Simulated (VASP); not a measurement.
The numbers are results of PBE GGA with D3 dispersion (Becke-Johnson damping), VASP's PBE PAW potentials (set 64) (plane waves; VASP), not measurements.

The input files of a VASP run:

### INCAR
```
SYSTEM = WS2 on Al
PREC = Normal
ENCUT = 350
EDIFF = 1E-6
NELM = 100
ALGO = Normal
LREAL = Auto
LASPH = .TRUE.
ISMEAR = 1
SIGMA = 0.1
GGA = PE
IVDW = 12
LMAXMIX = 6
LWAVE = .FALSE.
LCHARG = .FALSE.
NELMIN = 4
LDIPOL = .TRUE.
IDIPOL = 3
DIPOL = 0.5 0.5 0.5
SYMPREC = 1E-4
LVHAR = .TRUE.
LORBIT = 11
```

KPOINTS:
```
Automatic mesh
0
G
  4 4 1
```

POSCAR:
```
WS2 on Al
8.3341170
  1.0000000000   0.0000000000   0.0000000000
 -0.4999999400   0.8660253990   0.0000000000
  0.0000000000   0.0000000000   3.3679303998
Al W S
36 7 14
Cartesian
 -0.0001627249   0.0004627932   0.9107157267
  0.1666665067   0.0962249481   1.1891315019
  0.0005787771   0.1920769493   1.4635829899
  0.9991333341   0.0009994769   1.7475742051
 -0.1665299267   0.2891264894   0.9075438220
 -0.0003005305   0.3846000868   1.1880603474
 -0.1668906399   0.4805246190   1.4612930404
 -0.1662128422   0.2894149634   1.7397568901
  0.6662071272   0.5772429908   0.9075438220
 -0.1674591040   0.6738835931   1.1880531303
 -0.3332998470   0.7704881485   1.4635829899
  0.6657987592   0.5773733569   1.7397568901
 -0.1669863683   0.8656530785   0.9107157267
  0.4998912325   0.0966350911   1.1880603474
  0.3327206499   0.1921351455   1.4635829899
 -0.1670991795   0.8647751058   1.7475742051
  0.1671486731   0.2885843716   0.9107157267
  0.3334632879   0.3840597247   1.1880531303
  0.1668562791   0.4800539900   1.4604111967
  0.1679654254   0.2889256606   1.7475742051
 -0.0000456813   0.5770420315   0.9094760292
  0.1666670467   0.6735755028   1.1888164923
 -0.0010236167   0.7701715014   1.4604111967
  0.0004721519   0.5772535221   1.7347230186
  0.6664224216   0.0001934243   0.9094760292
  0.8339963961   0.0967569255   1.1880531303
  0.6662583795   0.1929440966   1.4612930404
  0.1663467215   0.8656646213   1.7347230186
  0.5003233794   0.2883307632   0.9075438220
  0.6666670267   0.3848997924   1.1863328325
  0.5006323404   0.4812323936   1.4612930404
  0.5004146630   0.2879119230   1.7397568901
  0.3336233395   0.5774656536   0.9094760292
  0.5004098780   0.6734650655   1.1880603474
  0.3341664776   0.7705010168   1.4604111967
  0.3331812667   0.5778083648   1.7347230186
  0.3810276428   0.1380296796   2.2719600944
  0.3095855991   0.5088668073   2.2717380380
  0.7378496343   0.0136755578   2.2717380380
  0.6666670267   0.3848997924   2.2728265440
 -0.4043100545   0.7557057954   2.2719600944
  0.0232819919   0.2609647682   2.2719600944
 -0.0474351534   0.6321587443   2.2717380380
  0.2375201855   0.3027551030   2.4612296402
  0.2367538291   0.3028438778   2.0814557653
  0.1666670467   0.6735755028   2.4610382044
  0.1666670467   0.6735755028   2.0811143928
  0.5951319315   0.1781913689   2.4616147674
  0.5949942402   0.1798089746   2.0818134725
  0.5234193317   0.5502060671   2.4616147674
  0.5248890650   0.5495165086   2.0818134725
  0.9523793097   0.0543209437   2.4612296402
  0.9526856066   0.0536128723   2.0814557653
 -0.1185506831   0.4263028072   2.4616147674
 -0.1198827250   0.4253747601   2.0818134725
 -0.1898999152   0.7976241966   2.4612296402
 -0.1894398558   0.7982434932   2.0814557653
```

POTCAR, in this order: Al W S (PBE.64 set). Program: vasp_std. Read from the step before: WAVECAR.

What VASP printed:

**OSZICAR**
```
       N       E                     dE             d eps       ncg     rms          rms(c)
DAV:   1    -0.293617527485E+03   -0.29362E+03   -0.17987E-03  1630   0.140E-01    0.875E-02
DAV:   2    -0.293642759259E+03   -0.25232E-01   -0.59502E-02  1968   0.837E-01    0.449E-01
DAV:   3    -0.293616290250E+03    0.26469E-01   -0.39884E-02  2000   0.687E-01    0.258E-02
DAV:   4    -0.293616424225E+03   -0.13397E-03   -0.13839E-03  1728   0.398E-02    0.843E-03
DAV:   5    -0.293616429327E+03   -0.51019E-05   -0.94224E-05  1536   0.135E-02    0.256E-03
DAV:   6    -0.293616429851E+03   -0.52458E-06   -0.93325E-06  1368   0.601E-03
   1 F= -.31250521E+03 E0= -.31249600E+03  d E =-.276335E-01
```

File OUTCAR:
```
------------------------ aborting loop because EDIFF is reached ----------------------------------------
 Edisp (eV)  -18.88878
  FORCE on cell =-STRESS in cart. coord.  units (eV):
  Direction    XX          YY          ZZ          XY          YZ          ZX
  --------------------------------------------------------------------------------------
  Total       4.97787     4.97787    -1.89298     0.00000    -0.00000    -0.00000
  in kB       4.72369     4.72369    -1.79632     0.00000    -0.00000    -0.00000
  external pressure =        2.55 kB  Pullay stress =        0.00 kB
  volume of cell :     1688.39
      direct lattice vectors                 reciprocal lattice vectors
     8.334117000  0.000000000  0.000000000     0.119988716  0.069275510  0.000000000
    -4.167058000  7.217557000  0.000000000     0.000000000  0.138551036  0.000000000
     0.000000000  0.000000000 28.068726000     0.000000000  0.000000000  0.035626840
 POSITION                                       TOTAL-FORCE (eV/Angst)
 -----------------------------------------------------------------------------------
     -0.00136      0.00386      7.59001         0.002394      0.001404     -0.008194
      1.38902      0.80195      9.91036        -0.000000     -0.000000      0.000112
      0.00482      1.60079     12.19767        -0.000188     -0.000434      0.008650
      8.32689      0.00833     14.56449        -0.001117     -0.004257      0.003031
     -1.38788      2.40961      7.56358         0.002041      0.002105      0.014930
     -0.00250      3.20530      9.90143         0.006435      0.003340      0.001369
     -1.39089      4.00475     12.17859         0.000256      0.000602      0.003009
     -1.38524      2.41202     14.49934        -0.000818     -0.000284      0.005953
      5.55225      4.81081      7.56358        -0.002843      0.000715      0.014930
     -1.39562      5.61622      9.90137         0.008575      0.001409     -0.000016
     -2.77776      6.42134     12.19767         0.000470      0.000054      0.008650
      5.54884      4.81190     14.49934         0.000655     -0.000567      0.005953
     -1.39168      7.21445      7.59001        -0.002413      0.001372     -0.008194
      4.16615      0.80537      9.90143        -0.000325     -0.007242      0.001369
      2.77293      1.60128     12.19767        -0.000282      0.000380      0.008650
     -1.39262      7.20714     14.56449         0.004246      0.001161      0.003031
      1.39304      2.40510      7.59001         0.000018     -0.002775     -0.008194
      2.77912      3.20080      9.90137        -0.005508      0.006722     -0.000016
      1.39060      4.00083     12.17124        -0.003942     -0.000284      0.002042
      1.39984      2.40794     14.56449        -0.003128      0.003096      0.003031
     -0.00038      4.80914      7.57968        -0.002630      0.000839      0.004308
      1.38902      5.61366      9.90774        -0.000000     -0.000000     -0.013792
     -0.00853      6.41870     12.17124         0.001725      0.003556      0.002042
      0.00393      4.81090     14.45738         0.001979      0.001120      0.007519
      5.55404      0.00161      7.57968         0.002042      0.001858      0.004308
      6.95062      0.80638      9.90137        -0.003068     -0.008131     -0.000016
      5.55268      1.60802     12.17859         0.000394     -0.000522      0.003009
      1.38635      7.21455     14.45738        -0.000020     -0.002274      0.007519
      4.16975      2.40298      7.56358         0.000802     -0.002820      0.014930
      5.55608      3.20780      9.88704         0.000000     -0.000000      0.011694
      4.17233      4.01065     12.17859        -0.000649     -0.000080      0.003009
      4.17051      2.39949     14.49934         0.000164      0.000850      0.005953
      2.78046      4.81267      7.57968         0.000588     -0.002698      0.004308
      4.17047      5.61274      9.90143        -0.006109      0.003903      0.001369
      2.78498      6.42145     12.17124         0.002217     -0.003272      0.002042
      2.77677      4.81552     14.45738        -0.001959      0.001154      0.007519
      3.17553      1.15036     18.93478        -0.031949      0.010513      0.017823
      2.58012      4.24096     18.93293        -0.047778     -0.014554      0.042872
      6.14933      0.11397     18.93293         0.036493     -0.034100      0.042872
      5.55608      3.20780     18.94200         0.000000     -0.000000      0.033660
     -3.36957      6.29814     18.93478         0.025080      0.022412      0.017823
      0.19403      2.17491     18.93478         0.006870     -0.032926      0.017823
     -0.39533      5.26848     18.93293         0.011285      0.048654      0.042872
      1.97952      2.52320     20.51218         0.023266     -0.001508     -0.045534
      1.97313      2.52394     17.34710         0.009254     -0.021018     -0.004250
      1.38902      5.61366     20.51058         0.000000     -0.000000     -0.025046
      1.38902      5.61366     17.34425        -0.000000     -0.000000     -0.011289
      4.95990      1.48507     20.51539         0.002135      0.023600     -0.016497
      4.95875      1.49855     17.35008        -0.010495      0.017418     -0.035462
      4.36224      4.58548     20.51539         0.019370     -0.013649     -0.016497
      4.37449      4.57973     17.35008         0.020332      0.000380     -0.035462
      7.93724      0.45272     20.51218        -0.010327      0.020903     -0.045534
      7.93979      0.44682     17.34710         0.013576      0.018523     -0.004250
     -0.98802      3.55286     20.51539        -0.021505     -0.009951     -0.016497
     -0.99912      3.54512     17.35008        -0.009837     -0.017798     -0.035462
     -1.58265      6.64749     20.51218        -0.012939     -0.019395     -0.045534
     -1.57881      6.65265     17.34710        -0.022829      0.002495     -0.004250
 -----------------------------------------------------------------------------------
    total drift:                               -0.012251     -0.001844      0.004806
  FREE ENERGIE OF THE ION-ELECTRON SYSTEM (eV)
  ---------------------------------------------------
  free  energy   TOTEN  =      -312.5052133886 eV

  energy  without entropy=     -312.4775798875  energy(sigma->0) =     -312.49600222

 total charge

# of ion       s       p       d       tot
------------------------------------------
    1        0.448   0.334   0.000   0.782
    2        0.427   0.369   0.000   0.796
    3        0.429   0.366   0.000   0.795
    4        0.442   0.328   0.000   0.771
    5        0.448   0.332   0.000   0.780
    6        0.427   0.369   0.000   0.796
    7        0.426   0.369   0.000   0.795
    8        0.450   0.332   0.000   0.782
    9        0.448   0.332   0.000   0.780
   10        0.427   0.369   0.000   0.796
   11        0.429   0.366   0.000   0.795
   12        0.450   0.332   0.000   0.782
   13        0.448   0.334   0.000   0.782
   14        0.427   0.369   0.000   0.796
   15        0.429   0.366   0.000   0.795
   16        0.442   0.328   0.000   0.771
   17        0.448   0.334   0.000   0.782
   18        0.427   0.369   0.000   0.796
   19        0.430   0.367   0.000   0.797
   20        0.442   0.328   0.000   0.771
   21        0.449   0.332   0.000   0.781
   22        0.426   0.369   0.000   0.796
   23        0.430   0.367   0.000   0.797
   24        0.451   0.337   0.000   0.788
   25        0.449   0.332   0.000   0.781
   26        0.427   0.369   0.000   0.796
...
```
(Selected blocks of OUTCAR.)

### OUTCAR
```
 val. band max:        2.7038757106   @ k =   0.2500  -0.0000   0.0000

 cond. band min:       2.7109814621   @ k =   0.2500   0.2500   0.0000


 Fermi energy:         2.7098296842

 k-point     1 :       0.0000    0.0000    0.0000
  band No.  band energies     occupation
      1     -13.7782      2.00000
      2     -12.2632      2.00000
      3     -12.0155      2.00000
      4     -12.0154      2.00000
      5     -11.9997      2.00000
      6     -11.9656      2.00000
      7     -11.9656      2.00000
      8     -11.9620      2.00000
      9     -11.4719      2.00000
     10     -11.4717      2.00000
     11     -11.4610      2.00000
     12     -11.4496      2.00000
     13     -11.4495      2.00000
     14     -11.4494      2.00000
     15      -8.5223      2.00000
     16      -7.4451      2.00000
     17      -6.0529      2.00000
     18      -5.7308      2.00000
     19      -5.7296      2.00000
     20      -5.7296      2.00000
     21      -5.7189      2.00000
     22      -5.7180      2.00000
     23      -5.7180      2.00000
     24      -5.3184      2.00000
     25      -4.8626      2.00000
     26      -4.8553      2.00000
     27      -4.8552      2.00000
     28      -4.8455      2.00000
     29      -4.8454      2.00000
     30      -4.8376      2.00000
     31      -4.6019      2.00000
     32      -4.6018      2.00000
     33      -4.5987      2.00000
     34      -4.5873      2.00000
     35      -4.5872      2.00000
     36      -4.5851      2.00000
     37      -3.8733      2.00000
     38      -3.8642      2.00000
     39      -3.8642      2.00000
     40      -3.8330      2.00000
     41      -3.8314      2.00000
     42      -3.8314      2.00000
     43      -3.6078      2.00000
     44      -3.6078      2.00000
     45      -3.5743      2.00000
     46      -3.5319      2.00000
     47      -3.5319      2.00000
     48      -3.5249      2.00000
     49      -3.5015      2.00000
     50      -2.9371      2.00000
     51      -2.9364      2.00000
...
```

This is a single-point run, converged in its electrons, on a geometry that is not fully relaxed: forces of up to 0.07 eV/Å remain. The stack is a metal, and the tiny gap between the printed band edges comes from the coarse k-mesh.  Unless said otherwise, spin-orbit coupling is left out, though it shifts the bands of the heavy elements here.

The cell is a stack of two materials on one in-plane lattice, with the aluminium compressed in the plane to fit the WS2.
